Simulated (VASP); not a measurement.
HoO:

```
CELL_PARAMETERS angstrom
3.06403 0.00000 0.00000
-1.53202 2.65353 0.00000
0.00000 0.00000 2.99034
ATOMIC_POSITIONS crystal
Ho 0.00000 0.00000 0.00000
O 0.66667 0.33333 0.50000
```

The cell comes from a database or a generator and needn't be the stable form of this composition.

Base run:

```yaml
Program: VASP 6.6.1
Functional: r2SCAN
Potentials_or_basis: VASP PAW PBE potentials, release 64 (Ho, O)
Cutoff: 520 eV
k_mesh: 7 × 7 × 6
Occupations: gaussian, width 0.05 eV
Spin: collinear spin, ferromagnetic start
Starting_moments: "[4.0, 0.0] μB"
Hubbard_terms: Ho f U = 2 eV
```

Its results: band gap on the k mesh none (metal or under the smearing width); pressure 28.2 GPa; net moment 3.71 μB per cell; site moments Ho +3.76; O -0.03 μB.

Problem. The run is repeated on the same cell with these changes: hubbard terms from Ho f U = 2 eV to Ho f U = 4 eV; further incar settings from ALGO = Normal; EDIFF = 1e-07; NBANDS = 24 to ALGO = Normal; EDIFF = 1e-06; NBANDS = 24. What comes out?

Solution. Band gap on the k mesh none (metal or under the smearing width); pressure 33.2 GPa; net moment 4.82 μB per cell; site moments Ho +4.36; O +0.00 μB.

Caveats: the magnetic or orbital state may not be the lowest; the pressure on the cell as given is tens of GPa; the PAW data sets were made with another functional, which shifts forces and pressure a little; spin-orbit coupling is left out, which moves the levels of the heavy elements.

Not every run made on this cell is shown here.

Cost: of two timed runs behind this (r2SCAN+U single point; inputs of 2 atoms), the shorter took 93 s of wall time and the longer 2.1 min, on one MPI rank of Intel Xeon 6975P-C (Granite Rapids). Launch command: `mpirun -np 1 vasp_std > vasp.out`. The hosts were shared with other jobs.
